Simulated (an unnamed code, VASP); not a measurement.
# Cross-check of SnS (puckered SnS monolayer) between VASP and the unnamed code, part 2 of 2

Aim: how closely do two programs agree when they are given the same cell, functional and k mesh? Of the first pair: The structure shown is the start of the unnamed-code relaxation below; VASP solves that cell, so the two are compared at the walk's first step.

VASP 6.6.1 and the unnamed code.

So far: Starting point; the unnamed code: relaxation, PBE; VASP: single point, PBE, start cell, pair 1.

**3. VASP: single point, PBE, start cell, pair 1 (continued)**

Level of this step: PBE; plane waves and PAW (Sn_d, S) (VASP).

Numbers of over 12 decimals in the logs are rounded to 6 here.

From OUTCAR (step 3):

```text
ion  position               nearest neighbor table
   1  0.060  0.000  0.275-   4 2.59   3 2.62   3 2.62
   2  0.560  0.500  0.366-   3 2.59   4 2.62   4 2.62
   3  0.440  0.500  0.279-   2 2.59   1 2.62   1 2.62
   4  0.940  0.000  0.362-   1 2.59   2 2.62   2 2.62

  LATTYP: Found a simple orthorhombic cell.
 ALAT       =     4.0800000000
 B/A-ratio  =     1.0539215686
 C/A-ratio  =     7.1262745098

 Subroutine GETGRP returns: Found  4 space group operations
 (whereof  2 operations were pure point group operations)

The static configuration has the point symmetry C_1h.
 The point group associated with its full space group is C_2v.

 Found     16 irreducible k-points:

   k-points           NKPTS =     16   k-points in BZ     NKDIM =     16   number of bands    NBANDS=     26

   dimension x,y,z NGX =    28 NGY =   28 NGZ =  192
   dimension x,y,z NGXF=    56 NGYF=   56 NGZF=  384

   ENCUT  =  400.0 eV  29.40 Ry    5.42 a.u.   7.01  6.65 47.41*2*pi/ulx,y,z

   NELECT =      40.0000    total number of electrons

 k-points in reciprocal lattice and weights: Automatic mesh
   0.00000000  0.00000000  0.00000000       0.020
   0.14285714  0.00000000  0.00000000       0.041
   0.28571429  0.00000000  0.00000000       0.041
   0.42857143  0.00000000  0.00000000       0.041
   0.00000000  0.14285714  0.00000000       0.041
   0.14285714  0.14285714  0.00000000       0.082
   0.28571429  0.14285714  0.00000000       0.082
   0.42857143  0.14285714  0.00000000       0.082
   0.00000000  0.28571429  0.00000000       0.041
[...]
0.28571429  0.42857143  0.00000000       0.082
   0.42857143  0.42857143  0.00000000       0.082

 dipolmoment           0.000000      0.000000      0.000001 electrons x Angstroem

 average (electrostatic) potential at core
       1-109.2371       2-109.2371       3 -93.8751       4 -93.8751

 E-fermi :  -1.9582

 k-point     1 :       0.0000    0.0000    0.0000
  band No.  band energies     occupation
    ...
     16      -6.1346      2.00000
     17      -5.7303      2.00000
     18      -4.9660      2.00000
     19      -4.3646      2.00000
     20      -3.0677      2.00000
     21      -0.7510      0.00000
     22      -0.0611      0.00000
     23       0.9289      0.00000
     24       1.4280      0.00000
     25       2.0547      0.00000
    ...

 k-point     2 :       0.1429    0.0000    0.0000
  band No.  band energies     occupation
    ...
     16      -6.0217      2.00000
     17      -5.4675      2.00000
     18      -4.9283      2.00000
     19      -3.9063      2.00000
     20      -3.1807      2.00000
     21      -0.6299      0.00000
     22       0.0904      0.00000
     23       0.3778      0.00000
     24       1.5634      0.00000
     25       1.6389      0.00000
    ...

 k-point     3 :       0.2857    0.0000    0.0000
  band No.  band energies     occupation
    ...
     16      -5.7124      2.00000
     17      -5.0040      2.00000
     18      -4.8809      2.00000
     19      -3.4101      2.00000
     20      -3.0699      2.00000
     21      -0.6947      0.00000
     22      -0.2750      0.00000
     23       0.1088      0.00000
     24       0.8106      0.00000
     25       1.6886      0.00000
    ...

  Total        2.7433013      2.3662044      1.2209701      0.0000000      0.0000000      0.0000000
  in kB        8.6165371      7.4320995      3.8349905      0.0000000      0.0000000      0.0000000
  external PRESSURE =       6.6278757 kB  Pullay stress =       0.0000000 kB

  energy-cutoff  :      400.00
  volume of cell :      510.10
      direct lattice vectors                 reciprocal lattice vectors
     4.300000000  0.000000000  0.000000000     0.232558140  0.000000000  0.000000000
     0.000000000  4.080000000  0.000000000     0.000000000  0.245098039  0.000000000
     0.000000000  0.000000000 29.075200000     0.000000000  0.000000000  0.034393573

 POSITION                                       TOTAL-FORCE (eV/Angst)
 -----------------------------------------------------------------------------------
      0.25800      0.00000      8.00000        -0.653313      0.000000     -0.500332
      2.40800      2.04000     10.63760        -0.653313      0.000000      0.500332
      1.89200      2.04000      8.10000         0.653313      0.000000      0.023729
      4.04200      0.00000     10.53760         0.653313      0.000000     -0.023729
 -----------------------------------------------------------------------------------
    total drift:                               -0.000276      0.000000      0.000149

  FREE ENERGIE OF THE ION-ELECTRON SYSTEM (eV)
  ---------------------------------------------------
  free  energy   TOTEN  =       -17.3906933242 eV

  energy  without entropy=      -17.3906932666  energy(sigma->0) =      -17.39069330

 vacuum level on the upper side and lower side of the slab         2.033         2.033

 total charge
# of ion       s       p       d       tot
------------------------------------------
    1        1.357   0.774  10.005  12.136
    2        1.357   0.774  10.005  12.136
    3        1.354   2.356   0.000   3.710
    4        1.354   2.356   0.000   3.710
--------------------------------------------------
tot          5.422   6.259  20.011  31.692

[... 3 further parts left out ...]
```

**4. Side by side**

Known differences besides the potentials themselves: the unnamed code cuts the interaction across the vacuum, VASP repeats the sheet with a dipole correction (LDIPOL); the cutoff is 420 eV in the unnamed code and 400 eV in VASP. Total energies have different zeros and are not compared.

Forces (eV/Å; atoms numbered as in POSCAR):

```csv
atom,"unnamed code x, y, z","VASP x, y, z"
Sn1,"-0.643, 0.000, -0.500","-0.653, 0.000, -0.500"
Sn2,"-0.643, 0.000, 0.500","-0.653, 0.000, 0.500"
S3,"0.643, 0.000, 0.027","0.653, 0.000, 0.024"
S4,"0.643, 0.000, -0.027","0.653, 0.000, -0.024"
```

The forces differ by 6.2 meV/Å r.m.s., which is 1.5 % of the r.m.s. force of 0.429 eV/Å (both taken over all components). Where the cell holds vacuum, a pressure given here is an average over it and none of the material.

**5. The unnamed code: relaxation, PBE**

This run makes the geometry at which the two programs are then compared.

The structure compared here is the end of the unnamed-code relaxation.

This is the run of step 2 again, met here at its other cell.

**6. VASP: single point, PBE, relaxed cell, pair 2**

The same cell, functional, mesh and smearing now go to VASP, with its own data sets.

INCAR reads:

```
SYSTEM = SnS
PREC = Accurate
ENCUT = 400
EDIFF = 1E-06
NELM = 120
ISMEAR = -1
SIGMA = 0.05
LREAL = .FALSE.
ALGO = Normal
GGA = PE
NBANDS = 26
LORBIT = 11
LWAVE = .FALSE.
LCHARG = .FALSE.
ISIF = 2
LDIPOL = .TRUE.
IDIPOL = 3
DIPOL = 0.5 0.5 0.321
LVHAR = .TRUE.
LASPH = .TRUE.
GGA_COMPAT = .FALSE.
EFERMI = MIDGAP
NELMDL = -8
```

POSCAR reads:

```
SnS
1.0
    4.3217953015      0.0000000000      0.0000000000
    0.0000000000      4.0740987582      0.0000000000
    0.0000000000      0.0000000000     29.0751999990
Sn S
2 2
Direct
    0.0413840795      0.0000000000      0.2713623167
    0.5413840795      0.5000000000      0.3696513307
    0.4586159205      0.5000000000      0.2813614835
    0.9586159205      0.0000000000      0.3596521639
```

KPOINTS reads:

```
Automatic mesh
0
Gamma
7 7 1
0 0 0
```

Potentials, in the order of the species: Sn_d and S (PBE family, release 64).

Command:

```
> mpirun -np 1 vasp_std
```

The log of the run:

```text
[... set-up lines as in an earlier step ...]
 entering main loop
       N       E                     dE             d eps       ncg     rms          rms(c)
DAV:   1     0.252350499720E+03    0.25235E+03   -0.15641E+04  1120   0.999E+02
DAV:   2     0.160196970800E+02   -0.23633E+03   -0.23280E+03  1008   0.249E+02
DAV:   3    -0.173328544049E+02   -0.33353E+02   -0.33217E+02  1080   0.106E+02
DAV:   4    -0.184031244193E+02   -0.10703E+01   -0.10650E+01  1032   0.230E+01
[...]
DAV:  24    -0.175495330440E+02   -0.70815E-05   -0.18565E-07   784   0.117E-03    0.596E-04
DAV:  25    -0.175495359487E+02   -0.29048E-05   -0.89283E-08   714   0.810E-04    0.131E-04
DAV:  26    -0.175495367846E+02   -0.83585E-06   -0.10577E-08   742   0.416E-04
   1 F= -.17549537E+02 E0= -.17549537E+02  d E =-.247878E-07
```

OUTCAR, selected parts (step 6):

```text
  Total       -0.0167193     -0.0276388     -0.0328181      0.0000000      0.0000000      0.0000000
  in kB       -0.0523251     -0.0864989     -0.1027083      0.0000000      0.0000000      0.0000000
  external PRESSURE =      -0.0805108 kB  Pullay stress =       0.0000000 kB

 POSITION                                       TOTAL-FORCE (eV/Angst)
 -----------------------------------------------------------------------------------
      0.17885      0.00000      7.88991        -0.006002      0.000000      0.000002
      2.33975      2.03705     10.74769        -0.006002      0.000000     -0.000002
      1.98204      2.03705      8.18064         0.006002      0.000000     -0.002349
      4.14294      0.00000     10.45696         0.006002      0.000000      0.002349
 -----------------------------------------------------------------------------------
    total drift:                               -0.002407      0.000000     -0.000077

  FREE ENERGIE OF THE ION-ELECTRON SYSTEM (eV)
  ---------------------------------------------------
  free  energy   TOTEN  =       -17.5495367846 eV

  energy  without entropy=      -17.5495367598  energy(sigma->0) =      -17.54953677

[... 1 part as in an earlier step ...]

[... 2 further parts left out ...]
[key lines of the parts left out:]
E-fermi :  -1.9192
```

**7. Differences**

Compared:

```csv
quantity,unnamed code,VASP,difference
gap on the k mesh (eV),1.566,1.562,+0.004
```

The largest component of a force difference here is 7 meV/Å. A gap on the mesh is an upper bound, since the band edges may lie between its points. Where the cell holds vacuum, a pressure given here is an average over it and none of the material.

**8. What came out**

| Property | Result |
| --- | --- |
| r.m.s. force difference (single point, PBE, start cell, pair 1) | 1.5 % of the r.m.s. force |
| difference in gap on the k mesh (single point, PBE, relaxed cell, pair 2) | 0.0037 eV |

**Reading.** The r.m.s. force difference is 1.5 % of the r.m.s. force (single point, PBE, start cell, pair 1), within the 3 % picked in this series as the mark of a large difference. Such differences can come from data sets, numerical settings and the points named under the comparisons, not from the functional's error against experiment.

[Lines on the potential files, build, host, timing and source positions are cut from VASP's logs without a mark.]

[Logs are printed without paths, hosts, clocks, repeated set-up lines and the standing remarks that a program may print on its own settings, such as how far it seeks lower states.]

[Hosts, paths, dates, database ids (printed as entryN), source tags and the programs' standing remarks are cut or masked in the printed files.]

[VASP runs that did not converge can be left out without a line of their own.]
